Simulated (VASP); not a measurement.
# CdAu (Fm-3m) in VASP: further runs

Runs on CdAu. Level: PBEsol. Tasks: single point, relaxation of cell and atoms.

Program: VASP 6.6.1. These are calculated values, not measurements. Logs are shortened: lines on timing, memory, paths and dates and some standing lists are left out, and cuts for length are marked.

## Step 1: The cell of the first run

It takes space group Fm-3m (No. 225, cubic). The conventional cell has a = 5.509 Å, b = 5.509 Å, c = 5.509 Å, α = 90.00°, β = 90.00°, γ = 90.00°. Within 3.6 Å of Cd (site symmetry m-3m) lie 6 Au at 2.75 Å. Au (site symmetry m-3m) has 6 Cd at 2.75 Å within 3.6 Å.

## Step 2: Single point, PBEsol

File INCAR:

```
PREC = Accurate
ENCUT = 630
EDIFF = 1E-6
ISMEAR = 0
SIGMA = 0.1
LREAL = False
LASPH = True
NELM = 120
ALGO = Normal
ISIF = 2
LWAVE = False
LCHARG = False
GGA = PS
NBANDS = 26
GGA_COMPAT = False
```

File KPOINTS:

```
Automatic mesh
0
Gamma
  7 7 7
```

File POSCAR:

```
CdAu
1.0
    0.0000000000      2.7544547003      2.7544547003
    2.7544547003      0.0000000000      2.7544547003
    2.7544547003      2.7544547003      0.0000000000
Cd Au
1 1
Direct
    0.0000000000      0.0000000000      0.0000000000
    0.5000000000      0.5000000000      0.5000000000
```

Potentials or basis: VASP PAW PBE potentials, release 64 (Cd_sv_GW, Au_sv_GW).

On the command line:

```console
cat potpaw_PBE.64/Cd_sv_GW/POTCAR potpaw_PBE.64/Au_sv_GW/POTCAR > POTCAR
mpirun -np 1 vasp_std > vasp.out
```

OUTCAR:

```text
PREC = Accurate
   ENCUT = 630
   EDIFF = 1E-6
   ISMEAR = 0
   LREAL = False
   LASPH = True
   NELM = 120
   ISIF = 2
   GGA = PS

 ion  position               nearest neighbor table
   1  0.000  0.000  0.000-   2 2.75   2 2.75   2 2.75   2 2.75   2 2.75   2 2.75
   2  0.500  0.500  0.500-   1 2.75   1 2.75   1 2.75   1 2.75   1 2.75   1 2.75

  LATTYP: Found a face centered cubic cell.
 ALAT       =     5.5089094006

  Lattice vectors:

 A1 = (   0.0000000000,   2.7544547003,   2.7544547003)
 A2 = (   2.7544547003,   0.0000000000,   2.7544547003)
 A3 = (   2.7544547003,   2.7544547003,   0.0000000000)

Analysis of symmetry for initial positions (statically):
=====================================================================
 Subroutine PRICEL returns:
 Original cell was already a primitive cell.

 Routine SETGRP: Setting up the symmetry group for a
 face centered cubic supercell.

 Subroutine GETGRP returns: Found 48 space group operations
 (whereof 48 operations were pure point group operations)
 out of a pool of 48 trial point group operations.

The static configuration has the point symmetry O_h .

Analysis of symmetry for dynamics (positions and initial velocities):
=====================================================================
 Subroutine PRICEL returns:
 Original cell was already a primitive cell.

 Routine SETGRP: Setting up the symmetry group for a
 face centered cubic supercell.

 Subroutine GETGRP returns: Found 48 space group operations
 (whereof 48 operations were pure point group operations)
 out of a pool of 48 trial point group operations.

The dynamic configuration has the point symmetry O_h .

 Subroutine INISYM returns: Found 48 space group operations
 (whereof 48 operations are pure point group operations),
 and found     1 'primitive' translations

----------------------------------------------------------------------------------------

                                     Primitive cell

  volume of cell :      41.7962

  direct lattice vectors                    reciprocal lattice vectors
     0.000000000  2.754454700  2.754454700    -0.181524133  0.181524133  0.181524133
     2.754454700  0.000000000  2.754454700     0.181524133 -0.181524133  0.181524133
     2.754454700  2.754454700  0.000000000     0.181524133  0.181524133 -0.181524133

  length of vectors
     3.895387194  3.895387194  3.895387194     0.314409020  0.314409020  0.314409020

  position of ions in fractional coordinates (direct lattice)
     0.000000000  0.000000000  0.000000000
     0.500000000  0.500000000  0.500000000

  ion indices of the primitive-cell ions
   primitive index   ion index
                 1           1
                 2           2

----------------------------------------------------------------------------------------

 KPOINTS: Automatic mesh

Automatic generation of k-mesh.
 Grid dimensions read from file:
 generate k-points for:    7    7    7

 Generating k-lattice:

  Cartesian coordinates                     Fractional coordinates (reciprocal lattice)
    -0.025932019  0.025932019  0.025932019     0.142857143  0.000000000  0.000000000
     0.025932019 -0.025932019  0.025932019     0.000000000  0.142857143  0.000000000
     0.025932019  0.025932019 -0.025932019     0.000000000  0.000000000  0.142857143

  Length of vectors
     0.044915574  0.044915574  0.044915574

  Shift w.r.t. Gamma in fractional coordinates (k-lattice)
     0.000000000  0.000000000  0.000000000

 Subroutine IBZKPT returns following result:
 ===========================================

 Found     20 irreducible k-points:

 Following reciprocal coordinates:
            Coordinates               Weight
  0.000000  0.000000  0.000000      1.000000
  0.142857  0.000000  0.000000      8.000000
  0.285714  0.000000  0.000000      8.000000
  0.428571  0.000000  0.000000      8.000000
  0.142857  0.142857  0.000000      6.000000
  0.285714  0.142857  0.000000     24.000000
[... 12 lines left out ...]
 -0.428571  0.428571  0.142857     24.000000
 -0.285714  0.428571  0.142857     24.000000
   k-points           NKPTS =     20   k-points in BZ     NKDIM =     20   number of bands    NBANDS=     26
   number of dos      NEDOS =    301   number of ions     NIONS =      2
   total plane-waves  NPLWV =  32768
   dimension x,y,z NGX =    32 NGY =   32 NGZ =   32
   dimension x,y,z NGXF=    64 NGYF=   64 NGZF=   64
   ions per type =               1   1
   NGX,Y,Z   is equivalent  to a cutoff of  13.66, 13.66, 13.66 a.u.
   NGXF,Y,Z  is equivalent  to a cutoff of  27.31, 27.31, 27.31 a.u.
 SYSTEM =  unknown system
   PREC   = accura    normal or accurate (medium, high low for compatibility)
   ISTART =      0    job   : 0-new  1-cont  2-samecut
   ICHARG =      2    charge: 1-file 2-atom 10-const
   ISPIN  =      1    spin polarized calculation?
   LNONCOLLINEAR =      F non collinear calculations
   LSORBIT =      F    spin-orbit coupling
   LASPH  =      T    aspherical Exc in radial PAW
   ENCUT  =  630.0 eV  46.30 Ry    6.80 a.u.   7.97  7.97  7.97*2*pi/ulx,y,z
   NELM   =    120;   NELMIN=  2; NELMDL= -5     # of ELM steps
   EDIFF  = 0.1E-05   stopping-criterion for ELM
   LREAL  =      F    real-space projection
   EDIFFG = 0.1E-04   stopping-criterion for IOM
   NSW    =      0    number of steps for IOM
   IBRION =     -1    ionic relax: 0-MD 1-quasi-New 2-CG
   NFREE  =      0    steps in history (QN), initial steepest desc. (CG)
   ISIF   =      2    stress and relaxation
   ISYM   =      2    0-nonsym 1-usesym 2-fastsym
   POTIM  = 0.5000    time-step for ionic-motion
   TEBEG  =    0.0;   TEEND  =   0.0 temperature during run
   PSTRESS=    0.0 pullay stress
   NELECT =      39.0000    total number of electrons
   NUPDOWN=      -1.0000    fix difference up-down
   EMIN   =  10.00;   EMAX   =-10.00  energy-range for DOS
   EFERMI =   0.00;   METHOD = LEGACY
   ISMEAR =     0;   SIGMA  =   0.10  broadening in eV -4-tet -1-fermi 0-gaus
   EFERMI_NEDOS =   21; number of points for ismear=-14 and -15
   IALGO  =     38    algorithm
   IMIX   =      4    mixing-type and parameters
     AMIX     =   0.40;   BMIX     =  1.00
     AMIX_MAG =   1.60;   BMIX_MAG =  1.00
  volume/ion in A,a.u.               =      20.90       141.03
  Fermi-wavevector in a.u.,A,eV,Ry     =   1.599745  3.023080 34.819809  2.559184
  Thomas-Fermi vector in A             =   2.696990
   LORBIT       =      0    0 simple, 1 ext, 2 COOP (PROOUT), +10 PAW based schemes
   GGA     = PS    functional components
   LHFCALC =     F    Hartree Fock is set to
   AEXX    =    0.0000 exact exchange contribution
   IVDW    =     0    specifies the selected vdW correction
   LEPSILON=     F    determine dielectric tensor
   LRPA    =     F    only Hartree local field effects (RPA)
 non-spin polarized calculation
 Gauss-broadening in eV      SIGMA  =   0.10
  energy-cutoff  :      630.00
  volume of cell :       41.80
 maximum number of plane-waves:      1516
   NGX = 15   NGY = 15   NGZ = 15

 number of electron      38.9999998 magnetization

 Free energy of the ion-electron system (eV)
  ---------------------------------------------------
  ext. energy  EPLUGINS =         0.00000000
  ---------------------------------------------------
  free energy    TOTEN  =        -4.55733217 eV

  energy without entropy =       -4.55316609  energy(sigma->0) =       -4.55524913

 E-fermi :   6.2526     XC(G=0): -11.8428

 val. band max:        6.1120166939   @ k =  -0.2857   0.4286   0.1429
 cond. band min:       6.2826722179   @ k =  -0.2857   0.4286   0.1429
 fundamental gap:      0.1706555240
 Fermi energy:         6.2526405214

 k-point     1 :       0.0000    0.0000    0.0000
  band No.  band energies     occupation
      1     -99.6859      2.00000
      2     -96.2902      2.00000
      3     -57.3655      2.00000
      4     -57.3655      2.00000
      5     -57.3655      2.00000
      6     -50.9517      2.00000
[... 18 lines left out ...]
     25      18.5181      0.00000
     26      18.5757      0.00000

 k-point     2 :       0.1429    0.0000    0.0000
  band No.  band energies     occupation
      1     -99.6859      2.00000
      2     -96.2902      2.00000
      3     -57.3657      2.00000
      4     -57.3655      2.00000
      5     -57.3655      2.00000
      6     -50.9526      2.00000
[... 18 lines left out ...]
     25      17.7694      0.00000
     26      18.2506      0.00000

 k-point     3 :       0.2857    0.0000    0.0000
  band No.  band energies     occupation
      1     -99.6859      2.00000
      2     -96.2902      2.00000
      3     -57.3662      2.00000
      4     -57.3655      2.00000
      5     -57.3655      2.00000
      6     -50.9545      2.00000
[... 18 lines left out ...]
     25      16.4565      0.00000
     26      16.4565      0.00000

 k-point     4 :       0.4286    0.0000    0.0000
  band No.  band energies     occupation
      1     -99.6859      2.00000
      2     -96.2902      2.00000
      3     -57.3665      2.00000
      4     -57.3654      2.00000
      5     -57.3654      2.00000
      6     -50.9560      2.00000
[... 18 lines left out ...]
     25      15.3928      0.00000
     26      15.9827      0.00000
[... 380 lines left out ...]
      1     -99.6859      2.00000
      2     -96.2901      2.00000
      3     -57.3666      2.00000
      4     -57.3663      2.00000
      5     -57.3657      2.00000
      6     -50.9552      2.00000
[... 18 lines left out ...]
     25      18.4931      0.00000
     26      21.2729      0.00000

 k-point    19 :      -0.4286    0.4286    0.1429
  band No.  band energies     occupation
      1     -99.6859      2.00000
      2     -96.2901      2.00000
      3     -57.3670      2.00000
      4     -57.3664      2.00000
      5     -57.3659      2.00000
      6     -50.9547      2.00000
[... 18 lines left out ...]
     25      19.2228      0.00000
     26      21.4854      0.00000

 k-point    20 :      -0.2857    0.4286    0.1429
  band No.  band energies     occupation
      1     -99.6859      2.00000
      2     -96.2901      2.00000
      3     -57.3669      2.00000
      4     -57.3666      2.00000
      5     -57.3658      2.00000
      6     -50.9544      2.00000
[... 18 lines left out ...]
     25      18.5951      0.00000
     26      18.9263      0.00000

------------------------ aborting loop because EDIFF is reached ----------------------------------------

  FORCE on cell =-STRESS in cart. coord.  units (eV):
  Direction    XX          YY          ZZ          XY          YZ          ZX
  --------------------------------------------------------------------------------------
  -------------------------------------------------------------------------------------
  Total       -0.0312821     -0.0312821     -0.0312821      0.0000000      0.0000000      0.0000000
  in kB       -1.1991384     -1.1991384     -1.1991384      0.0000000      0.0000000      0.0000000
  external PRESSURE =      -1.1991384 kB  Pullay stress =       0.0000000 kB

 VOLUME and BASIS-vectors are now :
 -----------------------------------------------------------------------------
  energy-cutoff  :      630.00
  volume of cell :       41.80
      direct lattice vectors                 reciprocal lattice vectors
     0.000000000  2.754454700  2.754454700    -0.181524133  0.181524133  0.181524133
     2.754454700  0.000000000  2.754454700     0.181524133 -0.181524133  0.181524133
     2.754454700  2.754454700  0.000000000     0.181524133  0.181524133 -0.181524133

 POSITION                                       TOTAL-FORCE (eV/Angst)
 -----------------------------------------------------------------------------------
      0.00000      0.00000      0.00000        -0.000000      0.000000      0.000000
      2.75445      2.75445      2.75445         0.000000     -0.000000     -0.000000
 -----------------------------------------------------------------------------------
    total drift:                                0.000000     -0.000000     -0.000000

  FREE ENERGIE OF THE ION-ELECTRON SYSTEM (eV)
  ---------------------------------------------------
  free  energy   TOTEN  =        -4.5573321721 eV

  energy  without entropy=       -4.5531660920  energy(sigma->0) =       -4.55524913
```

It took 54 s on 1 thread of AMD EPYC 7R43 (Zen 3), shared host; peak memory 0.17 GiB.

Results:

```yaml
Free_energy: -4.5573 eV
Pressure: -0.1 GPa
Band_gap_on_the_k_mesh: zero (an odd number of electrons rules out a gap without spin polarisation)
```

Levels at points of the mesh, in eV from the Fermi level:
| k point | band 16 | band 17 | band 18 | band 19 | band 20 | band 21 | band 22 | band 23 |
| --- | --- | --- | --- | --- | --- | --- | --- | --- |
| (0.00, 0.00, 0.00) | -3.97 | -3.97 | -3.38 | -3.38 | 6.45 | 6.45 | 6.45 | 8.92 |

Caveat: the PAW data sets were made with another functional, which shifts forces and pressure a little; spin-orbit coupling is left out, which moves the levels of the heavy elements.

## Step 3: Relaxation of cell and atoms, PBEsol

This run uses another cell than the first one, of 19.68 Å³/atom.

File INCAR:

```
SYSTEM = CdAu
ALGO = Normal
EDIFF = 1E-6
EDIFFG = -0.01
ENCUT = 600
GGA = PS
IBRION = 2
ISIF = 3
ISMEAR = 0
LASPH = .True.
LCHARG = .False.
LREAL = .False.
LWAVE = .False.
NELM = 80
NSW = 50
PREC = Accurate
SIGMA = 0.1
```

File KPOINTS:

```
k-points
0
Gamma
  7 7 7
  0 0 0
```

File POSCAR:

```
CdAu
1.0
    0.0000000000      2.7000000000      2.7000000000
    2.7000000000      0.0000000000      2.7000000000
    2.7000000000      2.7000000000      0.0000000000
Cd Au
1 1
Direct
    0.0000000000      0.0000000000      0.0000000000
    0.5000000000      0.5000000000      0.5000000000
```

Potentials or basis: VASP PAW PBE potentials, release 64 (Cd, Au).

On the command line:

```console
cat potpaw_PBE.64/Cd/POTCAR potpaw_PBE.64/Au/POTCAR > POTCAR
mpirun -np 1 vasp_std > vasp.out
```

OUTCAR:

```text
SYSTEM = CdAu
   EDIFF = 1E-6
   EDIFFG = -0.01
   ENCUT = 600
   GGA = PS
   IBRION = 2
   ISIF = 3
   ISMEAR = 0
   LASPH = .True.
   LREAL = .False.
   NELM = 80
   NSW = 50
   PREC = Accurate

 ion  position               nearest neighbor table
   1  0.000  0.000  0.000-   2 2.70   2 2.70   2 2.70   2 2.70   2 2.70   2 2.70
   2  0.500  0.500  0.500-   1 2.70   1 2.70   1 2.70   1 2.70   1 2.70   1 2.70

  LATTYP: Found a face centered cubic cell.
 ALAT       =     5.4000000000

  Lattice vectors:

 A1 = (   0.0000000000,   2.7000000000,   2.7000000000)
 A2 = (   2.7000000000,   0.0000000000,   2.7000000000)
 A3 = (   2.7000000000,   2.7000000000,   0.0000000000)

Analysis of symmetry for initial positions (statically):
=====================================================================
 Subroutine PRICEL returns:
 Original cell was already a primitive cell.

[... 174 lines left out ...]
  in kB       69.2720636     69.2720636     69.2720636     -0.0000000     -0.0000000      0.0000000
  external PRESSURE =      69.2720636 kB  Pullay stress =       0.0000000 kB
[... 59 lines left out ...]
--------------------------------------- Ionic step        3  -------------------------------------------

 number of electron      23.0000002 magnetization

 Free energy of the ion-electron system (eV)
  ---------------------------------------------------
  ext. energy  EPLUGINS =         0.00000000
  ---------------------------------------------------
  free energy    TOTEN  =        -5.06189472 eV

  energy without entropy =       -5.05731294  energy(sigma->0) =       -5.05960383

 E-fermi :   4.6008     XC(G=0): -11.4052

 val. band max:        4.4787071782   @ k =  -0.2857   0.4286   0.1429
 cond. band min:       4.6272030410   @ k =  -0.2857   0.4286   0.1429
 fundamental gap:      0.1484958628
 Fermi energy:         4.6007838882

 k-point     1 :       0.0000    0.0000    0.0000
  band No.  band energies     occupation
      1      -4.5141      2.00000
      2      -4.5141      2.00000
      3      -4.1641      2.00000
      4      -4.1641      2.00000
      5      -4.1641      2.00000
      6      -4.0155      2.00000
      7       0.6656      2.00000
      8       0.6656      2.00000
      9       0.6656      2.00000
     10       1.2460      2.00000
     11       1.2460      2.00000
     12      11.0390      0.00000
     13      11.0390      0.00000
     14      11.0390      0.00000
[... 370 lines left out ...]
  FREE ENERGIE OF THE ION-ELECTRON SYSTEM (eV)
  ---------------------------------------------------
  free  energy   TOTEN  =        -5.0618947160 eV

  energy  without entropy=       -5.0573129443  energy(sigma->0) =       -5.05960383

 reached required accuracy - stopping structural energy minimisation
```

CONTCAR:

```text
CdAu
   1.00000000000000
    -0.0000000000000000    2.7611164646345094    2.7611164646345094
     2.7611164646345094   -0.0000000000000000    2.7611164646345094
     2.7611164646345094    2.7611164646345094    0.0000000000000000
  Cd              Au
     1     1
Direct
     0.0000000000000000    0.0000000000000000    0.0000000000000000
     0.5000000000000000    0.5000000000000000    0.5000000000000000

  0.00000000E+00  0.00000000E+00  0.00000000E+00
  0.00000000E+00  0.00000000E+00  0.00000000E+00
```

It took 20 s on 1 thread of Intel Xeon Platinum 8559C (Emerald Rapids), shared host; peak memory 0.19 GiB.

Results:

| Property | Result |
| --- | --- |
| Free energy | -5.0619 eV |
| Relaxed volume | 21.05 Å³/atom |
| Relaxed cell | a = 3.905 Å, b = 3.905 Å, c = 3.905 Å, α = 60.00°, β = 60.00°, γ = 60.00° |
| Space group after relaxing (to 0.1 Å) | Fm-3m (No. 225) |
| Energy gained by relaxing | 26.9 meV/atom |
| Ionic steps | 3 |
| Pressure after relaxing | -0.1 GPa |
| Band gap on the k mesh | zero (an odd number of electrons rules out a gap without spin polarisation) |

The path:
```tsv
step	energy change (eV)	largest force (eV/Å)	pressure (GPa)	volume (Å³)
1	0.0000	0.0000	6.93	39.37
2	-0.0261	0.0000	-3.50	44.42
3	-0.0539	0.0000	-0.06	42.10
```

Final structure:
```xyz
2
Lattice="0.0000 2.7611 2.7611 2.7611 0.0000 2.7611 2.7611 2.7611 0.0000" Properties=species:S:1:pos:R:3 pbc="T T T"
Cd    0.0000    0.0000    0.0000
Au    2.7611    2.7611    2.7611
```

Levels at points of the mesh, in eV from the Fermi level:
```
           k point  band 8  band 9  band 10  band 11  band 12  band 13  band 14  band 15
(0.00, 0.00, 0.00)   -3.94   -3.94    -3.35    -3.35     6.44     6.44     6.44     9.08
```

Caveat: the PAW data sets were made with another functional, which shifts forces and pressure a little; spin-orbit coupling is left out, which moves the levels of the heavy elements.

The gap in the log of VASP goes by the Fermi energy; the results here count the filled bands.